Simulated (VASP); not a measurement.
# Al32HO48F in VASP: further runs, part 2 of 2

VASP 6.6.1.

### 3 Single point, PBE

INCAR reads:

```
PREC     = Accurate       # precision mode
ENCUT    = 400            # plane-wave cutoff, eV
EDIFF    = 1E-6           # SCF threshold, eV
ISMEAR   = 0              # smearing method
SIGMA    = 0.05           # smearing width, eV
LREAL    = Auto         
LASPH    = T              # aspherical terms in the spheres
NELM     = 80             # most SCF steps
ALGO     = Fast           # electronic algorithm
ISIF     = 2              # what is computed and relaxed
LWAVE    = F              # write WAVECAR
LCHARG   = F              # write CHGCAR
GGA      = PE             # functional
NBANDS   = 243            # bands
ISYM     = 0            
LUSENCCL = F
```

KPOINTS reads:

```
regular mesh
0
Gamma
  1 1 1
```

POSCAR reads:

```
Al32HO48F                               
1.0
    9.5180000000      0.0000000000      0.0000000000
   -4.7590000000      8.2428297932      0.0000000000
    0.0000000000      0.0000000000     23.6715122133
  Al              O               F               H             
    32    48     1     1
Selective dynamics
Direct
     0.0000000000000000    0.0000000000000000    0.1970793679999971   F   F   F
     0.3340421082901441    0.1672908515412210    0.3809183849658636   T   T   T
     0.3312846023147584    0.1666903934948440    0.2692502340133255   T   T   T
     0.1671792106394235    0.3351492004789527    0.4236884163460569   T   T   T
     0.9985057493503051    0.9997168971333193    0.3697890644276272   T   T   T
     0.3333333332999970    0.1666666667000030    0.1056121796000014   F   F   F
     0.1666666667000030    0.3333333332999970    0.1764151007999999   F   F   F
     0.1641481539328091    0.3332665585147306    0.2881574324694266   T   T   T
     0.0000000000000000    0.5000000000000000    0.1970793679999971   F   F   F
     0.3385429435205370    0.6696284414112629    0.3802626836724564   T   T   T
     0.3335839341505517    0.6668407488447070    0.2689609644397826   T   T   T
     0.1700406055347559    0.8347397791999358    0.4246230242288788   T   T   T
     0.0028274231633590    0.5024326512108093    0.3695334939368579   T   T   T
     0.3333333332999970    0.6666666667000030    0.1056121796000014   F   F   F
     0.1666666667000030    0.8333333332999970    0.1764151007999999   F   F   F
     0.1686490030228928    0.8345404998771974    0.2887367647079632   T   T   T
     0.5000000000000000    0.0000000000000000    0.1970793679999971   F   F   F
     0.8334181258611495    0.1625555382656114    0.3804329649807698   T   T   T
     0.8313885830470407    0.1639878336610548    0.2692259544209567   T   T   T
     0.6694500421668773    0.3310117115997953    0.4085589622956391   T   T   T
     0.5033529563275256    0.9973612916068170    0.3694506110498921   T   T   T
     0.8333333332999970    0.1666666667000030    0.1056121796000014   F   F   F
     0.6666666667000030    0.3333333332999970    0.1764151007999999   F   F   F
     0.6670531316769324    0.3341626389641915    0.2868306429140500   T   T   T
     0.5000000000000000    0.5000000000000000    0.1970793679999971   F   F   F
     0.8388583022112013    0.6713324572892824    0.3789912729987722   T   T   T
     0.8355139004566179    0.6691863745295062    0.2685697723202727   T   T   T
     0.6687406350892987    0.8512710875646289    0.4475227897011629   T   T   T
     0.4938915775140441    0.4974288431226074    0.3640998937803852   T   T   T
     0.8333333332999970    0.6666666667000030    0.1056121796000014   F   F   F
[... 28 lines left out ...]
     0.8468799999999987    0.3468799999999987    0.1410136402000006   F   F   F
     0.9889980664896567    0.1673219982897769    0.3260100205242322   T   T   T
     0.8293456842732068    0.3254271990449306    0.3281926773863188   T   T   T
     0.6793558345451701    0.0139729441094315    0.3241624729860266   T   T   T
     0.8436888461851283    0.0030869463353140    0.4164192259873422   T   T   T
     0.4978131244486326    0.3465088537102280    0.4161079281114320   T   T   T
     0.6629523694031795    0.1507820597604156    0.4179605171799696   T   T   T
     0.5127492437498685    0.3339801805618303    0.2337939769928316   T   T   T
     0.6663247703441171    0.1803934051300431    0.2332919085571188   T   T   T
     0.8207526911415884    0.4876015036151324    0.2336035015782172   T   T   T
     0.6531200000000013    0.5000000000000000    0.1410136402000006   F   F   F
     0.5000000000000000    0.6531200000000013    0.1410136402000006   F   F   F
     0.8468799999999987    0.8468799999999987    0.1410136402000006   F   F   F
     0.9907741275875728    0.6677607018871654    0.3256173737942947   T   T   T
     0.8326001842081144    0.8194331208566700    0.3265014828352885   T   T   T
     0.6769452119249005    0.5107911339737183    0.3269637460611996   T   T   T
     0.8457832625551446    0.5115962371793618    0.4173180731814875   T   T   T
     0.4985521090058662    0.8384192132943245    0.4158998019003783   T   T   T
     0.6633910129490338    0.6621404510746279    0.4212893484549973   T   T   T
     0.5135215178302505    0.8341895908851894    0.2333284553795508   T   T   T
     0.6661457626881616    0.6785353755871244    0.2336409316012680   T   T   T
     0.8211870546722029    0.9856806238308375    0.2334847247853301   T   T   T
     0.6635846598081621    0.8269105080384056    0.5179157528937781   T   T   T
     0.6280125358578311    0.5831621212129562    0.4522164751173549   T   T   T
```

Potentials or basis: VASP PAW PBE potentials, release 64 (Al, O, F, H).

Command:

```bash
$ cat potpaw_PBE.64/Al/POTCAR potpaw_PBE.64/O/POTCAR potpaw_PBE.64/F/POTCAR potpaw_PBE.64/H/POTCAR > POTCAR
$ mpirun -np 1 vasp_gam > vasp.out
```

Wall time 2.8 min (1 × NVIDIA H100 80GB with 1 thread of AMD EPYC 7R13 (Zen 3), shared host); peak memory 1.9 GiB.

The run converged. Its results:

| Item | Value |
| --- | --- |
| Free energy | -584.1335 eV |
| Largest force | 6.428 eV/Å |
| Band gap on the k mesh | 0.50 eV, direct |

Forces on the atoms (eV/Å):
```
Al  -0.020  0.017 -1.970
Al   0.001  0.000  0.084
Al   0.002 -0.007 -0.015
Al   0.012 -0.003  0.099
Al  -0.003  0.003  0.086
Al  -0.005 -0.002  6.425
Al   0.007 -0.007 -0.816
Al   0.007  0.003  0.016
Al   0.009  0.043 -1.915
Al  -0.005  0.014  0.095
Al   0.004  0.003 -0.020
Al   0.014 -0.024  0.098
Al   0.002  0.006  0.080
Al   0.008  0.002  6.425
Al   0.018  0.004 -0.756
Al   0.003 -0.003  0.016
Al   0.026 -0.026 -1.891
Al   0.004 -0.020  0.099
Al  -0.005 -0.007 -0.026
Al  -0.003  0.012  0.075
Al   0.004 -0.009  0.080
Al   0.002 -0.003  6.428
Al  -0.005 -0.008 -1.018
Al   0.000 -0.004  0.006
Al  -0.055  0.056 -1.938
Al   0.015  0.002  0.087
Al   0.003 -0.005 -0.024
Al   0.007 -0.009  0.123
Al  -0.003 -0.011  0.075
Al  -0.006  0.009  6.417
Al  -0.009 -0.014 -0.612
Al   0.001  0.006  0.005
O    1.927  0.573 -1.374
O   -1.465  1.387 -1.379
O   -0.436 -1.936 -1.373
O    0.004  0.013  0.014
O   -0.004 -0.010  0.009
O    0.000  0.003  0.012
O    0.008  0.003  0.037
O   -0.015  0.009  0.036
O   -0.007 -0.006  0.040
O    0.002 -0.009 -0.015
O   -0.001  0.007 -0.014
O   -0.013 -0.008 -0.018
O    1.872  0.539 -1.342
O   -1.448  1.351 -1.355
O   -0.479 -1.907 -1.355
O   -0.006  0.001  0.014
O    0.007  0.002  0.016
O    0.013  0.000  0.012
O   -0.001 -0.012  0.045
O   -0.014 -0.003  0.030
O   -0.006  0.000  0.039
O    0.001  0.001 -0.017
O    0.000  0.001 -0.015
O   -0.008 -0.002 -0.010
O    1.901  0.594 -1.375
O   -1.441  1.375 -1.352
O   -0.469 -1.904 -1.349
O   -0.012 -0.002  0.014
O   -0.007 -0.004  0.021
O   -0.003  0.003  0.015
O    0.000  0.010  0.034
O    0.011 -0.003  0.042
O    0.008 -0.006  0.034
O    0.011 -0.005 -0.017
O    0.004  0.010 -0.018
O    0.000  0.000 -0.024
O    1.901  0.537 -1.338
O   -1.437  1.353 -1.380
O   -0.441 -1.953 -1.393
O   -0.003  0.010  0.016
O   -0.002 -0.002  0.020
O   -0.001 -0.005  0.023
O   -0.005 -0.005  0.039
O   -0.010 -0.003  0.032
O    0.010 -0.020  0.058
O    0.005 -0.011 -0.018
O    0.002  0.009 -0.012
O   -0.011  0.004 -0.017
F    0.007 -0.007  0.054
H    0.021  0.007  0.036
```

Levels at points of the mesh, in eV from the valence-band top:
| k point | band 193 | band 194 | band 195 | band 196 | band 197 | band 198 | band 199 | band 200 |
| --- | --- | --- | --- | --- | --- | --- | --- | --- |
| (0.00, 0.00, 0.00) | -0.39 | -0.38 | 0.00 | 0.00 | 0.50 | 0.92 | 0.92 | 0.92 |
